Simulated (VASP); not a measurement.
# VCoO4 (P2/c) in VASP: single point with PBE+U

Aim: the single point of VCoO4 with PBE+U.

Program: VASP 6.6.1. These are calculated values, not measurements. Logs are shortened: lines on timing, memory, paths and dates and some standing lists are left out, and cuts for length are marked.

## Step 1: The cell of the first run

Symmetry: P2/c, No. 13, monoclinic system. The conventional cell has a = 4.577 Å, b = 5.574 Å, c = 4.853 Å, α = 90.00°, β = 90.00°, γ = 90.00°. O (site symmetry 1) has 1 V at 1.75 Å and 2 Co at 2.08 to 2.11 Å within 2.3 Å. O (site symmetry 1) has 2 V at 1.88 to 2.07 Å and 1 Co at 1.99 Å and 1 O at 2.42 Å within 2.5 Å. V (site symmetry 2) has 6 O at 1.75 to 2.07 Å within 2.3 Å. Within 2.6 Å of Co (site symmetry 2) lie 6 O at 1.99 to 2.11 Å.

## Step 2: Single point, PBE+U, collinear spin, antiferromagnetic start

INCAR reads:

```
PREC = Accurate
ENCUT = 600
EDIFF = 1E-6
ISMEAR = -1
SIGMA = 0.1
LREAL = False
LASPH = True
NELM = 200
ALGO = Normal
ISIF = 2
LWAVE = False
LCHARG = False
ISPIN = 2
MAGMOM = 0 0 0 0 0 0 0 0 2 -2 3 -3
LORBIT = 11
LMAXMIX = 4
LDAU = True
LDAUTYPE = 1
LDAUL = -1 -1 2
LDAUU = 0 0 4.26
LDAUJ = 0 0 0.86
LDAUPRINT = 1
GGA = PE
ISYM = 0
NBANDS = 70
GGA_COMPAT = False
```

KPOINTS reads:

```
regular mesh
0
Gamma
  4 3 4
```

POSCAR reads:

```
VCoO4
1.0
    4.5770274400      0.0000000000      0.0000000000
    0.0000000000      5.5743124400      0.0000000000
    0.0000000000      0.0000000000      4.8531304300
O V Co
8 2 2
Direct
    0.2540000000      0.3757000000      0.3939000000
    0.7460000000      0.3757000000      0.1061000000
    0.7460000000      0.6243000000      0.6061000000
    0.2540000000      0.6243000000      0.8939000000
    0.2176000000      0.1080000000      0.9321000000
    0.7824000000      0.1080000000      0.5679000000
    0.7824000000      0.8920000000      0.0679000000
    0.2176000000      0.8920000000      0.4321000000
    0.0000000000      0.1773000000      0.2500000000
    0.0000000000      0.8227000000      0.7500000000
    0.5000000000      0.6712000000      0.2500000000
    0.5000000000      0.3288000000      0.7500000000
```

Potentials or basis: VASP PAW PBE potentials, release 64 (O, V_sv, Co_sv).

Started as:

```console
$ cat potpaw_PBE.64/O/POTCAR potpaw_PBE.64/V_sv/POTCAR potpaw_PBE.64/Co_sv/POTCAR > POTCAR
$ mpirun -np 1 vasp_std > vasp.out
```

OUTCAR:

```text
PREC = Accurate
   ENCUT = 600
   EDIFF = 1E-6
   ISMEAR = -1
   LREAL = False
   LASPH = True
   NELM = 200
   ISIF = 2
   ISPIN = 2
   LORBIT = 11
   GGA = PE
   ISYM = 0

 ion  position               nearest neighbor table
   1  0.254  0.376  0.394-   9 1.75  12 2.08  11 2.11
   2  0.746  0.376  0.106-   9 1.75  12 2.08  11 2.11
   3  0.746  0.624  0.606-  10 1.75  11 2.08  12 2.11
   4  0.254  0.624  0.894-  10 1.75  11 2.08  12 2.11
   5  0.218  0.108  0.932-   9 1.88  12 1.99  10 2.07
   6  0.782  0.108  0.568-   9 1.88  12 1.99  10 2.07
   7  0.782  0.892  0.068-  10 1.88  11 1.99   9 2.07
   8  0.218  0.892  0.432-  10 1.88  11 1.99   9 2.07
   9  0.000  0.177  0.250-   1 1.75   2 1.75   5 1.88   6 1.88   7 2.07   8 2.07
  10  0.000  0.823  0.750-   3 1.75   4 1.75   7 1.88   8 1.88   5 2.07   6 2.07
  11  0.500  0.671  0.250-   7 1.99   8 1.99   3 2.08   4 2.08   1 2.11   2 2.11
  12  0.500  0.329  0.750-   5 1.99   6 1.99   1 2.08   2 2.08   3 2.11   4 2.11

IMPORTANT INFORMATION: All symmetrisations will be switched off!
NOSYMM: (Re-)initialisation of all symmetry stuff for point group C_1.

----------------------------------------------------------------------------------------

                                     Primitive cell

  volume of cell :     123.8217

  direct lattice vectors                    reciprocal lattice vectors
     4.577027440  0.000000000  0.000000000     0.218482413  0.000000000  0.000000000
     0.000000000  5.574312440  0.000000000     0.000000000  0.179394322  0.000000000
     0.000000000  0.000000000  4.853130430     0.000000000  0.000000000  0.206052570

  length of vectors
     4.577027440  5.574312440  4.853130430     0.218482413  0.179394322  0.206052570

  position of ions in fractional coordinates (direct lattice)
     0.254000000  0.375700000  0.393900000
     0.746000000  0.375700000  0.106100000
     0.746000000  0.624300000  0.606100000
     0.254000000  0.624300000  0.893900000
     0.217600000  0.108000000  0.932100000
     0.782400000  0.108000000  0.567900000
     0.782400000  0.892000000  0.067900000
     0.217600000  0.892000000  0.432100000
     0.000000000  0.177300000  0.250000000
     0.000000000  0.822700000  0.750000000
     0.500000000  0.671200000  0.250000000
     0.500000000  0.328800000  0.750000000

  ion indices of the primitive-cell ions
   primitive index   ion index
[... 199 lines left out ...]
  ---------------------------------------------------
  free energy    TOTEN  =       -87.35183519 eV

  energy without entropy =      -87.26246141  energy(sigma->0) =      -87.30714830

 E-fermi :   4.2990     XC(G=0): -11.4720

 val. band max:        4.1886171295   @ k =   0.0000   0.0000   0.0000
 cond. band min:       4.3281131918   @ k =   0.0000   0.3333   0.0000
 fundamental gap:      0.1394960623
 Fermi energy:         4.2989734010

 spin component 1

 k-point     1 :       0.0000    0.0000    0.0000
  band No.  band energies     occupation
      1     -93.4595      1.00000
      2     -89.8061      1.00000
      3     -60.4165      1.00000
      4     -60.4052      1.00000
      5     -57.0618      1.00000
      6     -56.8610      1.00000
[... 3305 lines left out ...]
     65       8.8144      0.00000
     66       9.1559      0.00000

 [... further k-points ...]

 [bands above 66 left out]

------------------------ aborting loop because EDIFF is reached ----------------------------------------

  FORCE on cell =-STRESS in cart. coord.  units (eV):
  Direction    XX          YY          ZZ          XY          YZ          ZX
  --------------------------------------------------------------------------------------
  -------------------------------------------------------------------------------------
  Total       -4.0861982     -2.5506505     -2.5070791     -0.0098569      0.0078175      0.7969058
  in kB      -52.8729110    -33.0038610    -32.4400737     -0.1275426      0.1011536     10.3114750
  external PRESSURE =     -39.4389486 kB  Pullay stress =       0.0000000 kB

 VOLUME and BASIS-vectors are now :
 -----------------------------------------------------------------------------
  energy-cutoff  :      600.00
  volume of cell :      123.82
      direct lattice vectors                 reciprocal lattice vectors
     4.577027440  0.000000000  0.000000000     0.218482413  0.000000000  0.000000000
     0.000000000  5.574312440  0.000000000     0.000000000  0.179394322  0.000000000
     0.000000000  0.000000000  4.853130430     0.000000000  0.000000000  0.206052570

 POSITION                                       TOTAL-FORCE (eV/Angst)
 -----------------------------------------------------------------------------------
      1.16256      2.09427      1.91165         0.263247      0.088575      0.394696
      3.41446      2.09427      0.51492        -0.262860      0.089130     -0.395795
      3.41446      3.48004      2.94148        -0.263197     -0.090265     -0.394552
      1.16256      3.48004      4.33821         0.263014     -0.087995      0.395115
      0.99596      0.60203      4.52360         0.270983      0.399368     -0.405316
      3.58107      0.60203      2.75609        -0.261810      0.394565      0.400448
      3.58107      4.97229      0.32953        -0.265141     -0.396480      0.401878
      0.99596      4.97229      2.09704         0.266906     -0.397122     -0.403360
      0.00000      0.98833      1.21328        -0.003097      0.301975      0.005952
      0.00000      4.58599      3.63985        -0.001682     -0.301964     -0.000827
      2.28851      3.74148      1.21328        -0.000769      0.205317      0.000342
      2.28851      1.83283      3.63985        -0.005594     -0.205103      0.001420
 -----------------------------------------------------------------------------------
    total drift:                                0.000394      0.000150      0.000023

  FREE ENERGIE OF THE ION-ELECTRON SYSTEM (eV)
  ---------------------------------------------------
  free  energy   TOTEN  =       -87.3518351907 eV

  energy  without entropy=      -87.2624614051  energy(sigma->0) =      -87.30714830

 total charge

# of ion       s       p       d       tot
------------------------------------------
    1        1.577   3.421   0.000   4.998
    2        1.577   3.421   0.000   4.998
    3        1.577   3.421   0.000   4.998
    4        1.577   3.421   0.000   4.998
    5        1.571   3.421   0.000   4.993
    6        1.571   3.421   0.000   4.993
    7        1.571   3.421   0.000   4.993
    8        1.571   3.421   0.000   4.993
    9        2.341   6.406   2.955  11.702
   10        2.341   6.406   2.955  11.702
   11        2.165   6.087   6.437  14.690
   12        2.165   6.087   6.437  14.690
--------------------------------------------------
tot         21.607  52.356  18.785  92.747

 magnetization (x)

# of ion       s       p       d       tot
------------------------------------------
    1        0.000  -0.024   0.000  -0.023
    2        0.000  -0.024   0.000  -0.024
    3       -0.000   0.024   0.000   0.023
    4       -0.000   0.024   0.000   0.024
    5       -0.006  -0.144   0.000  -0.151
    6       -0.006  -0.143   0.000  -0.149
    7        0.006   0.144   0.000   0.150
    8        0.006   0.144   0.000   0.150
    9       -0.000  -0.001  -0.005  -0.006
   10        0.000   0.001   0.005   0.006
   11        0.009   0.011   2.923   2.942
   12       -0.009  -0.011  -2.923  -2.943
--------------------------------------------------
tot         -0.000  -0.000  -0.000  -0.000
```

OSZICAR:

```text
N       E                     dE             d eps       ncg     rms          rms(c)
DAV:   1     0.218029332505E+04    0.21803E+04   -0.63254E+04  9054   0.290E+03
DAV:   2     0.173419329659E+03   -0.20069E+04   -0.18932E+04 10164   0.923E+02
DAV:   3    -0.107846763944E+03   -0.28127E+03   -0.26790E+03 11850   0.336E+02
[... 24 lines left out ...]
DAV:  28    -0.873518254424E+02   -0.14406E-04   -0.13979E-05  7114   0.287E-02    0.120E-02
DAV:  29    -0.873518286158E+02   -0.31734E-05   -0.11439E-05  6780   0.339E-02    0.865E-03
DAV:  30    -0.873518315391E+02   -0.29233E-05   -0.80382E-06  8156   0.263E-02    0.688E-03
DAV:  31    -0.873518334437E+02   -0.19046E-05   -0.40656E-06  5336   0.202E-02    0.629E-03
DAV:  32    -0.873518346719E+02   -0.12282E-05   -0.58637E-06  7026   0.234E-02    0.482E-03
DAV:  33    -0.873518351907E+02   -0.51881E-06   -0.92220E-06  7662   0.306E-02
   1 F= -.87351835E+02 E0= -.87307148E+02  d E =-.893738E-01  mag=     0.0000
```

Wall time 17 min (1 thread of AMD EPYC 9R45 (Zen 5), shared host); peak memory 0.55 GiB.

Results:

| Item | Value |
| --- | --- |
| Free energy | -87.3518 eV |
| Pressure | -3.9 GPa |
| Largest force | 0.630 eV/Å |
| Band gap on the k mesh | zero (filled and empty bands touch) |
| Net moment | 0.00 μB per cell |
| Site moments | O -0.02, +0.02, -0.15, +0.15 (each value once); V -0.01, +0.01; Co +2.94, -2.94 μB |
| Valence electrons inside the program's atomic spheres | O 5.00, 4.99 (each value once); V 11.70; Co 14.69 |

Forces on the atoms (eV/Å):
```
O    0.263  0.089  0.395
O   -0.263  0.089 -0.396
O   -0.263 -0.090 -0.395
O    0.263 -0.088  0.395
O    0.271  0.399 -0.405
O   -0.262  0.395  0.400
O   -0.265 -0.396  0.402
O    0.267 -0.397 -0.403
V   -0.003  0.302  0.006
V   -0.002 -0.302 -0.001
Co  -0.001  0.205  0.000
Co  -0.006 -0.205  0.001
```

Eigenvalues of the final occupation matrices:
| site | spin | trace | eigenvalues |
| --- | --- | --- | --- |
| site 11 d | 1 | 4.69 | 0.92 0.94 0.94 0.95 0.95 |
| site 11 d | 2 | 1.77 | 0.06 0.14 0.21 0.45 0.91 |
| site 12 d | 1 | 1.77 | 0.06 0.14 0.21 0.45 0.91 |
| site 12 d | 2 | 4.69 | 0.92 0.94 0.94 0.95 0.95 |

Caveat: the k points lie up to 0.38 Å⁻¹ apart. The state reached can hang on the start; a lower one may exist.

The gap in the log of VASP goes by the Fermi energy; the results here count the filled bands.